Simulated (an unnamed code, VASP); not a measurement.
## TiTe2 in two plane-wave programs

One calculation is typed for both programs; each brings its own data sets. How far apart do they land? The cell is taken from a series of runs on this material, whose earlier steps may have relaxed, scaled, displaced or heated it; both programs get it as it stands.

Main program and level: unnamed code; plane waves, with VASP 6.6.1 beside it; LDA.

### Step 1. Starting point

The cell holds 3 atoms: 1 Ti and 2 Te. Its edges and angles: a = 3.629 Å, b = 3.629 Å, c = 30.424 Å, α = 90.0°, β = 90.0°, γ = 120.0°. It derives from TiTe2. Vacuum lies along c.

Coordinates:

```cif
data_structure
_symmetry_space_group_name_H-M 'P 1'
_symmetry_Int_Tables_number 1
_cell_length_a 3.6289
_cell_length_b 3.6289
_cell_length_c 30.4240
_cell_angle_alpha 90.000
_cell_angle_beta 90.000
_cell_angle_gamma 120.000
_cell_volume 346.98
loop_
_atom_site_label
_atom_site_type_symbol
_atom_site_fract_x
_atom_site_fract_y
_atom_site_fract_z
_atom_site_occupancy
Ti1 Ti 0.00000 0.00000 0.32869 1
Te2 Te 0.33333 0.66667 0.38572 1
Te3 Te 0.66667 0.33333 0.27165 1
```

### Step 2. VASP: zone-centre phonons, LDA

Second derivatives magnify differences that forces hide, and they need a tight electronic threshold.

Lines of VASP's logs that name or quote its potential files are left out.

Contents of INCAR:

```
SYSTEM = TiTe2
PREC = Accurate
ENCUT = 500
EDIFF = 1E-08
NELM = 120
ISMEAR = 1
SIGMA = 0.2
LREAL = .FALSE.
ALGO = Normal
GGA = PW92
NBANDS = 18
LASPH = .TRUE.
LORBIT = 11
LWAVE = .FALSE.
LCHARG = .FALSE.
ISIF = 2
IBRION = 8
GGA_COMPAT = .FALSE.
NELMDL = -8
KPAR = 2
```

Contents of POSCAR:

```
TiTe2
1.0
    3.6289399246      0.0000000000      0.0000000000
   -1.8144699623      3.1427541635      0.0000000000
    0.0000000000      0.0000000000     30.4240000000
Ti Te
1 2
Direct
    0.0000000000      0.0000000000      0.3286878780
    0.3333333333      0.6666666667      0.3857238736
    0.6666666667      0.3333333333      0.2716518824
```

Contents of KPOINTS:

```
Automatic mesh
0
Gamma
18 18 1
0 0 0
```

PAW data sets: Ti_sv and Te (LDA family, release 64).

Command:

```
$ mpirun -np 2 vasp_std
```

Numbers of over 12 decimals in the logs are rounded to 6 here.

Log:

```text
[banner, memory and clock lines left out]
running    2 mpi-ranks, on    1 nodes
 distrk:  each k-point on    1 cores,    2 groups
 distr:  one band on    1 cores,    1 groups

 POSCAR found type information on POSCAR TiTe
 POSCAR found :  2 types and       3 ions
|                                                                             |
|               ----> ADVICE to this user running VASP <----                  |
|                                                                             |
|     You enforced a specific xc type in the INCAR file but a different       |
|     [... a line on the potential file left out ...]
|     I HOPE YOU KNOW WHAT YOU ARE DOING!                                     |
|                                                                             |

 LDA part: xc-table for (Slater(with rela. corr.)+PW92), standard interpolation
 POSCAR, INCAR and KPOINTS ok, starting setup
 FFT: planning ... GRIDC
 FFT: planning ... GRID_SOFT
 FFT: planning ... GRID
 WAVECAR not read
 entering main loop
       N       E                     dE             d eps       ncg     rms          rms(c)
DAV:   1     0.149065713091E+03    0.14907E+03   -0.10025E+04  1628   0.945E+02
DAV:   2    -0.415938173304E+00   -0.14948E+03   -0.14679E+03  1790   0.223E+02
DAV:   3    -0.188798763258E+02   -0.18464E+02   -0.18354E+02  2412   0.713E+01
DAV:   4    -0.199499352891E+02   -0.10701E+01   -0.10655E+01  1822   0.169E+01
DAV:   5    -0.200535165568E+02   -0.10358E+00   -0.10352E+00  2124   0.419E+00
DAV:   6    -0.200543965611E+02   -0.88000E-03   -0.87991E-03  1890   0.505E-01
DAV:   7    -0.200544286706E+02   -0.32109E-04   -0.32109E-04  2088   0.801E-02
DAV:   8    -0.200544289087E+02   -0.23812E-06   -0.23787E-06  1884   0.816E-03    0.125E+01
DAV:   9    -0.197767002177E+02    0.27773E+00   -0.29281E+01  1614   0.376E+01    0.129E+01
DAV:  10    -0.185316261317E+02    0.12451E+01   -0.29123E+01  1668   0.343E+01    0.602E+00
DAV:  11    -0.181267634034E+02    0.40486E+00   -0.13652E+00  1536   0.863E+00    0.228E+00
DAV:  12    -0.180676130151E+02    0.59150E-01   -0.59584E-01  1916   0.500E+00    0.112E+00
DAV:  13    -0.180620539509E+02    0.55591E-02   -0.74581E-02  1702   0.238E+00    0.451E-01
DAV:  14    -0.180611335643E+02    0.92039E-03   -0.12100E-02  1496   0.870E-01    0.184E-01
[...]
DAV:  25    -0.180621834909E+02   -0.56728E-05   -0.22878E-07  1396   0.172E-03    0.863E-04
DAV:  26    -0.180621849697E+02   -0.14788E-05   -0.18967E-08  1488   0.509E-04    0.630E-04
DAV:  27    -0.180621859718E+02   -0.10020E-05   -0.19257E-08  1342   0.615E-04    0.126E-04
DAV:  28    -0.180621862212E+02   -0.24944E-06   -0.17915E-09  1280   0.208E-04    0.122E-04
DAV:  29    -0.180621863024E+02   -0.81151E-07    0.12670E-10  1064   0.105E-04    0.982E-05
DAV:  30    -0.180621863157E+02   -0.13365E-07    0.59995E-10   892   0.464E-05    0.527E-05
DAV:  31    -0.180621863270E+02   -0.11300E-07    0.53761E-10   928   0.488E-05    0.109E-05
DAV:  32    -0.180621863284E+02   -0.14038E-08    0.62221E-10   830   0.184E-05
   1 F= -.18062186E+02 E0= -.18062874E+02  d E =0.206417E-02
 Linear response reoptimize wavefunctions to high precision
DAV:   1    -0.180621863290E+02   -0.59345E-09    0.63772E-10   888   0.110E-05
DAV:   2    -0.180621863290E+02   -0.18190E-11    0.63327E-10   832   0.529E-06
 Linear response DOF=           4
 Linear response progress:
  Degree of freedom:   1/  4
       N       E                     dE             d eps       ncg     rms          rms(c)
RMM:   1    -0.714420435201E+00   -0.71442E+00    0.13836E+01  3294   0.127E+02
RMM:   2    -0.673011648604E+00    0.41409E-01   -0.44530E-01  5650   0.514E+00    0.201E-01
RMM:   3    -0.670236384657E+00    0.27753E-02   -0.23569E-02  6461   0.113E+00    0.100E-01
RMM:   4    -0.670664967125E+00   -0.42858E-03   -0.15085E-02  7762   0.494E-01    0.362E-02
RMM:   5    -0.671892745425E+00   -0.12278E-02   -0.11360E-03  7861   0.175E-01    0.217E-02
RMM:   6    -0.672454542228E+00   -0.56180E-03   -0.32357E-04  7457   0.852E-02    0.157E-02
RMM:   7    -0.672659228679E+00   -0.20469E-03   -0.68804E-05  7585   0.445E-02    0.320E-03
RMM:   8    -0.672558042124E+00    0.10119E-03   -0.27710E-05  8544   0.217E-02    0.149E-03
RMM:   9    -0.672587079511E+00   -0.29037E-04   -0.13572E-05  8597   0.112E-02    0.472E-04
RMM:  10    -0.672593911950E+00   -0.68324E-05   -0.90132E-06  8782   0.638E-03    0.295E-04
RMM:  11    -0.672608145927E+00   -0.14234E-04   -0.72735E-06  8190   0.428E-03    0.162E-04
RMM:  12    -0.672603599827E+00    0.45461E-05   -0.56609E-06  8692   0.290E-03    0.469E-05
RMM:  13    -0.672602944883E+00    0.65494E-06   -0.47630E-06  8744   0.213E-03    0.576E-05
RMM:  14    -0.672604349515E+00   -0.14046E-05   -0.38101E-06  8379   0.164E-03    0.285E-05
RMM:  15    -0.672604497839E+00   -0.14832E-06   -0.34294E-06  8462   0.135E-03    0.419E-05
RMM:  16    -0.672604498581E+00   -0.74198E-09   -0.29814E-06  8859   0.114E-03    0.559E-05
RMM:  17    -0.672604796163E+00   -0.29758E-06   -0.26658E-06  8583   0.982E-04    0.625E-05
RMM:  18    -0.672604836752E+00   -0.40589E-07   -0.23321E-06  8970   0.860E-04    0.712E-05
RMM:  19    -0.672604867746E+00   -0.30995E-07   -0.20869E-06  8630   0.764E-04    0.784E-05
RMM:  20    -0.672604894458E+00   -0.26712E-07   -0.18770E-06  8235   0.687E-04    0.845E-05
RMM:  21    -0.672604976926E+00   -0.82468E-07   -0.16051E-06  7918   0.621E-04    0.887E-05
RMM:  22    -0.672605027559E+00   -0.50633E-07   -0.14736E-06  7800   0.565E-04    0.931E-05
 first order change of Fermi-energy  -0.21143E-02
 force on displaced ion       1 direction 1 :  -4.851   0.000   0.000
 Linear response progress:
  Degree of freedom:   2/  4
       N       E                     dE             d eps       ncg     rms          rms(c)
RMM:   1    -0.745159457899E+00   -0.74516E+00    0.25274E+01  1339   0.134E+02
RMM:   2    -0.704970746064E+00    0.40189E-01   -0.34877E-01  2208   0.426E+00    0.227E-01
RMM:   3    -0.702229001446E+00    0.27417E-02   -0.27589E-02  2576   0.101E+00    0.116E-01
RMM:   4    -0.702573108887E+00   -0.34411E-03   -0.16489E-02  2936   0.432E-01    0.504E-02
RMM:   5    -0.703818194739E+00   -0.12451E-02   -0.88969E-04  3044   0.146E-01    0.223E-02
RMM:   6    -0.704322555911E+00   -0.50436E-03   -0.32922E-04  3013   0.715E-02    0.552E-03
RMM:   7    -0.704334427369E+00   -0.11871E-04   -0.76673E-05  3087   0.346E-02    0.491E-03
RMM:   8    -0.704331708444E+00    0.27189E-05   -0.46833E-05  3046   0.210E-02    0.153E-03
RMM:   9    -0.704341837771E+00   -0.10129E-04   -0.28870E-05  3390   0.125E-02    0.809E-04
RMM:  10    -0.704358336769E+00   -0.16499E-04   -0.20207E-05  3167   0.877E-03    0.388E-04
RMM:  11    -0.704357900638E+00    0.43613E-06   -0.16781E-05  3221   0.654E-03    0.200E-04
RMM:  12    -0.704356760147E+00    0.11405E-05   -0.13619E-05  3030   0.537E-03    0.126E-04
RMM:  13    -0.704355542139E+00    0.12180E-05   -0.10767E-05  3139   0.440E-03    0.997E-05
RMM:  14    -0.704357079791E+00   -0.15377E-05   -0.77039E-06  3147   0.367E-03    0.120E-04
RMM:  15    -0.704357181367E+00   -0.10158E-06   -0.64364E-06  3382   0.310E-03    0.221E-04
RMM:  16    -0.704357821210E+00   -0.63984E-06   -0.50948E-06  2992   0.278E-03    0.221E-04
RMM:  17    -0.704357299886E+00    0.52132E-06   -0.44976E-06  3031   0.250E-03    0.191E-04
RMM:  18    -0.704357390313E+00   -0.90426E-07   -0.43291E-06  2977   0.217E-03    0.194E-04
 first order change of Fermi-energy  -0.27424E-03
 force on displaced ion       1 direction 3 :  -0.000   0.000 -11.566
 Linear response progress:
  Degree of freedom:   3/  4
       N       E                     dE             d eps       ncg     rms          rms(c)
RMM:   1    -0.425854472296E-01   -0.42585E-01    0.37474E-03 14097   0.113E+00
RMM:   2    -0.407561809742E-01    0.18293E-02   -0.39921E-03 12140   0.353E-01    0.765E-02
RMM:   3    -0.409111735814E-01   -0.15499E-03   -0.78148E-04 13690   0.131E-01    0.388E-02
RMM:   4    -0.409691649628E-01   -0.57991E-04   -0.15559E-04 14828   0.531E-02    0.298E-02
RMM:   5    -0.410606091035E-01   -0.91444E-04   -0.41439E-05 13301   0.327E-02    0.364E-03
RMM:   6    -0.410528294846E-01    0.77796E-05   -0.12352E-05 14988   0.143E-02    0.212E-03
RMM:   7    -0.410507536860E-01    0.20758E-05   -0.35849E-06 15457   0.637E-03    0.515E-04
RMM:   8    -0.410510808408E-01   -0.32715E-06   -0.11529E-06 15310   0.306E-03    0.372E-04
RMM:   9    -0.410511474413E-01   -0.66600E-07   -0.94512E-08 15140   0.151E-03    0.238E-04
RMM:  10    -0.410511945097E-01   -0.47068E-07   -0.74917E-08 15509   0.812E-04    0.102E-04
RMM:  11    -0.410511719025E-01    0.22607E-07    0.35839E-08 15904   0.438E-04    0.415E-05
RMM:  12    -0.410511938335E-01   -0.21931E-07   -0.41133E-08 15851   0.239E-04    0.162E-05
RMM:  13    -0.410512023142E-01   -0.84808E-08   -0.10328E-08 15809   0.140E-04    0.967E-06
 first order change of Fermi-energy   0.18740E-03
 force on displaced ion       2 direction 1 :  -3.427  -0.002   0.000
 Linear response progress:
  Degree of freedom:   4/  4
       N       E                     dE             d eps       ncg     rms          rms(c)
RMM:   1    -0.874464139792E-01   -0.87446E-01    0.30726E-02  3130   0.136E+00
RMM:   2    -0.853957793861E-01    0.20506E-02   -0.52489E-03  2824   0.391E-01    0.142E-01
RMM:   3    -0.855739070704E-01   -0.17813E-03   -0.11568E-03  2611   0.234E-01    0.120E-01
RMM:   4    -0.854850259091E-01    0.88881E-04   -0.55326E-04  2571   0.186E-01    0.590E-02
RMM:   5    -0.854782795293E-01    0.67464E-05   -0.17193E-04  2782   0.867E-02    0.431E-02
RMM:   6    -0.855099786052E-01   -0.31699E-04   -0.64243E-05  2943   0.518E-02    0.880E-03
RMM:   7    -0.855062130603E-01    0.37655E-05   -0.22458E-05  3276   0.249E-02    0.562E-03
RMM:   8    -0.855062259973E-01   -0.12937E-07   -0.49290E-06  3402   0.111E-02    0.457E-03
RMM:   9    -0.855053374483E-01    0.88855E-06   -0.34847E-06  3075   0.658E-03    0.723E-04
RMM:  10    -0.855060965818E-01   -0.75913E-06   -0.26803E-06  3351   0.321E-03    0.425E-04
RMM:  11    -0.855062755442E-01   -0.17896E-06   -0.18044E-07  3430   0.145E-03    0.330E-04
RMM:  12    -0.855064972410E-01   -0.22170E-06   -0.10124E-06  3109   0.974E-04    0.349E-04
RMM:  13    -0.855064603000E-01    0.36941E-07   -0.21687E-07  3318   0.494E-04    0.703E-05
RMM:  14    -0.855065629324E-01   -0.10263E-06   -0.42083E-07  3200   0.290E-04    0.753E-05
RMM:  15    -0.855067083379E-01   -0.14541E-06   -0.13518E-07  3097   0.210E-04    0.599E-05
RMM:  16    -0.855067811183E-01   -0.72780E-07   -0.19654E-07  3119   0.139E-04    0.453E-05
RMM:  17    -0.855068037838E-01   -0.22665E-07    0.11863E-07  3365   0.918E-05    0.221E-05
RMM:  18    -0.855068111219E-01   -0.73382E-08   -0.97569E-10  3131   0.738E-05    0.636E-06
 first order change of Fermi-energy   0.38117E+00
 force on displaced ion       2 direction 3 :   0.000   0.000  -7.558
 Linear response finished
```

Parts of OUTCAR (step 2):

```text
ion  position               nearest neighbor table
   1  0.000  0.000  0.329-   3 2.72   2 2.72   3 2.72   2 2.72   3 2.72   2 2.72
   2  0.333  0.667  0.386-   1 2.72   1 2.72   1 2.72
   3  0.667  0.333  0.272-   1 2.72   1 2.72   1 2.72

  LATTYP: Found a hexagonal cell.
 ALAT       =     3.6289399246
 C/A-ratio  =     8.3837155291

 Subroutine GETGRP returns: Found 12 space group operations
 (whereof  6 operations were pure point group operations)

The static configuration has the point symmetry C_3v.
 The point group associated with its full space group is D_3d.

 Found     37 irreducible k-points:

   k-points           NKPTS =     37   k-points in BZ     NKDIM =     37   number of bands    NBANDS=     18

   dimension x,y,z NGX =    28 NGY =   28 NGZ =  224
   dimension x,y,z NGXF=    56 NGYF=   56 NGZF=  448

   ENCUT  =  500.0 eV  36.75 Ry    6.06 a.u.   6.62  6.62 55.47*2*pi/ulx,y,z

   NELECT =      24.0000    total number of electrons

 k-points in reciprocal lattice and weights: Automatic mesh
   0.00000000  0.00000000  0.00000000       0.003
   0.05555556 -0.00000000  0.00000000       0.019
   0.11111111 -0.00000000  0.00000000       0.019
   0.16666667 -0.00000000  0.00000000       0.019
   0.22222222 -0.00000000  0.00000000       0.019
   0.27777778 -0.00000000  0.00000000       0.019
   0.33333333 -0.00000000  0.00000000       0.019
   0.38888889 -0.00000000  0.00000000       0.019
   0.44444444 -0.00000000  0.00000000       0.019
[...]
0.33333333  0.27777778  0.00000000       0.037
   0.33333333  0.33333333  0.00000000       0.006

 average (electrostatic) potential at core
       1 -83.5521       2 -97.1199       3 -97.1199

  Total        0.0417303      0.0417303      0.0856759      0.0000000      0.0000000      0.0000000
  in kB        0.1926884      0.1926884      0.3956059      0.0000000      0.0000000      0.0000000
  external PRESSURE =       0.2603276 kB  Pullay stress =       0.0000000 kB

  energy-cutoff  :      500.00
  volume of cell :      346.98
      direct lattice vectors                 reciprocal lattice vectors
     3.628939925  0.000000000  0.000000000     0.275562567  0.159096122  0.000000000
    -1.814469962  3.142754163  0.000000000     0.000000000  0.318192244  0.000000000
     0.000000000  0.000000000 30.424000000     0.000000000  0.000000000  0.032868788

 POSITION                                       TOTAL-FORCE (eV/Angst)
 -----------------------------------------------------------------------------------
      0.00000      0.00000     10.00000        -0.000000      0.000000      0.000000
     -0.00000      2.09517     11.73526        -0.000000      0.000000      0.028172
      1.81447      1.04758      8.26474         0.000000     -0.000000     -0.028172
 -----------------------------------------------------------------------------------
    total drift:                               -0.000000     -0.000000      0.000009

 Eigenvectors and eigenvalues of the dynamical matrix
 ----------------------------------------------------

   1 f  =    8.373109 THz    52.609797 2PiTHz  279.296863 cm-1    34.628382 meV
             X         Y         Z           dx          dy          dz
      0.000000  0.000000 10.000000    -0.000000    0.000000    0.917640
     -0.000000  2.095169 11.735263    -0.000000    0.000000   -0.281013
      1.814470  1.047585  8.264737     0.000000   -0.000000   -0.281013

   2 f  =    5.420177 THz    34.055978 2PiTHz  180.797650 cm-1    22.416042 meV
             X         Y         Z           dx          dy          dz
      0.000000  0.000000 10.000000    -0.918092   -0.000027    0.000000
     -0.000000  2.095169 11.735263     0.280274    0.000008   -0.000000
      1.814470  1.047585  8.264737     0.280274    0.000008    0.000000

   3 f  =    5.420177 THz    34.055978 2PiTHz  180.797650 cm-1    22.416042 meV
             X         Y         Z           dx          dy          dz
      0.000000  0.000000 10.000000     0.000027   -0.918092   -0.000000
     -0.000000  2.095169 11.735263    -0.000008    0.280274   -0.000000
      1.814470  1.047585  8.264737    -0.000008    0.280274   -0.000000

   4 f  =    4.228382 THz    26.567710 2PiTHz  141.043655 cm-1    17.487177 meV
             X         Y         Z           dx          dy          dz
      0.000000  0.000000 10.000000     0.000000   -0.000000   -0.000000
     -0.000000  2.095169 11.735263    -0.000000    0.000000   -0.707107
      1.814470  1.047585  8.264737     0.000000   -0.000000    0.707107

   5 f  =    2.917292 THz    18.329885 2PiTHz   97.310380 cm-1    12.064944 meV
             X         Y         Z           dx          dy          dz
      0.000000  0.000000 10.000000    -0.000000    0.000000   -0.000000
     -0.000000  2.095169 11.735263    -0.707107   -0.000013   -0.000000
      1.814470  1.047585  8.264737     0.707107    0.000013   -0.000000

   6 f  =    2.917292 THz    18.329885 2PiTHz   97.310380 cm-1    12.064944 meV
             X         Y         Z           dx          dy          dz
      0.000000  0.000000 10.000000    -0.000000    0.000000    0.000000
     -0.000000  2.095169 11.735263    -0.000013    0.707107    0.000000
      1.814470  1.047585  8.264737     0.000013   -0.707107    0.000000

   7 f/i=    0.000480 THz     0.003015 2PiTHz    0.016007 cm-1     0.001985 meV
             X         Y         Z           dx          dy          dz
      0.000000  0.000000 10.000000    -0.000000   -0.000000    0.397412
     -0.000000  2.095169 11.735263    -0.000000   -0.000000    0.648870
      1.814470  1.047585  8.264737    -0.000000   -0.000000    0.648870

   8 f/i=    0.006478 THz     0.040700 2PiTHz    0.216070 cm-1     0.026789 meV
             X         Y         Z           dx          dy          dz
      0.000000  0.000000 10.000000    -0.375859   -0.125846   -0.000000
     -0.000000  2.095169 11.735263    -0.615599   -0.206117   -0.000000
      1.814470  1.047585  8.264737    -0.615599   -0.206117   -0.000000

   9 f/i=    0.006478 THz     0.040700 2PiTHz    0.216070 cm-1     0.026789 meV
             X         Y         Z           dx          dy          dz
      0.000000  0.000000 10.000000    -0.125846    0.375859    0.000000
     -0.000000  2.095169 11.735263    -0.206117    0.615599    0.000000
      1.814470  1.047585  8.264737    -0.206117    0.615599    0.000000

 ELASTIC MODULI CONTR FROM IONIC RELAXATION (kBar)
 Direction    XX          YY          ZZ          XY          YZ          ZX
 --------------------------------------------------------------------------------
 XX         -70.7008    -52.4056   -126.1311     -0.0000     34.2797      0.0000
 YY         -52.4056    -70.7008   -126.1311     -0.0000    -34.2797      0.0000
 ZZ        -126.1311   -126.1311   -258.4604     -0.0000     -0.0000      0.0000
 XY          -0.0000     -0.0000     -0.0000     -9.1476      0.0000     28.7655
 YZ          34.2797    -34.2797     -0.0000      0.0000   -128.4602     -0.0000
 ZX           0.0000      0.0000      0.0000     28.7655     -0.0000    -90.4562
 --------------------------------------------------------------------------------
```

This run has no spin polarisation, so a moment on Ti, if there is one, isn't seen.

(Part 1 of 2 ends here.)

[Lines on the potential files, build, host, timing and source positions are cut from VASP's logs without a mark.]

[Logs are printed without paths, hosts, clocks, repeated set-up lines and the standing remarks that a program may print on its own settings, such as how far it seeks lower states.]

[Hosts, paths, dates, database ids (printed as entryN), source tags and the programs' standing remarks are cut or masked in the printed files.]

[VASP runs that did not converge can be left out without a line of their own.]
